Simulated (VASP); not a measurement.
VASP runs on YbN (a trial cell in the CsCl structure, space group Pm-3m) share one base input (PBE GGA, plane waves, VASP's PBE PAW potentials (set 64)) and change the settings named in each case.

**INCAR**
```
ALGO=Normal
EDIFF=1E-6
ENCUT=520
GGA=PE
ISIF=2
ISMEAR=0
LASPH=.True.
LCHARG=.False.
LMAXMIX=6
LREAL=.False.
LWAVE=.False.
NELM=100
PREC=Accurate
SIGMA=0.05
SYSTEM=YbN
```

File POSCAR:
```
YbN
1.0
  2.8189210000   0.0000000000   0.0000000000
  0.0000000000   2.8189210000   0.0000000000
  0.0000000000   0.0000000000   2.8189210000
Yb N
1 1
Cartesian
  0.0000000000   0.0000000000   0.0000000000
  1.4094605000   1.4094605000   1.4094605000
```

File KPOINTS:
```
kpoints
0
Gamma
8 8 8
0 0 0
```

POTCAR, in this order: Yb_2 N (PBE.64 set). Program: vasp_std.

| change | E(σ→0) (eV/atom) | pressure (GPa) | −TS (eV) | plane waves |
|---|---|---|---|---|
| base run | -5.2393 | 16.06 | -0.0045 | 624 |
| ENCUT = 275 | -5.2512 | -10.18 | -0.0038 | 251 |
| ENCUT = 450 | -5.2400 | 15.23 | -0.0045 | 500 |
| ENCUT = 475 | -5.2398 | 15.76 | -0.0045 | 552 |
| ENCUT = 500 | -5.2394 | 16.00 | -0.0045 | 587 |
| ENCUT = 550 | -5.2393 | 16.06 | -0.0045 | 691 |
| ENCUT = 675 | -5.2410 | 15.94 | -0.0045 | 912 |
| ENCUT = 775 | -5.2418 | 16.04 | -0.0045 | 1110 |
 The Yb_2 potential freezes a full 4f shell in the core and so makes Yb divalent, whereas Yb in real YbN is trivalent, with an open, magnetic 4f shell. The pressures and the odd electron count belong to this divalent model: the table shows convergence with the cutoff, not the properties of real YbN.

Left out are runs that ran out of time, are held back, or changed the cell or the kind of run, fixed moments of cells without a moment, rows past the twelfth, gaps on odd meshes, pressures of charged cells and columns that move by less than the noise.

The structure was generated: YbN was put into the CsCl type (Pm-3m), which need not be its known phase. The cell was not relaxed at this level. The electron count is odd and the run is not spin-polarised, which forces a metal.
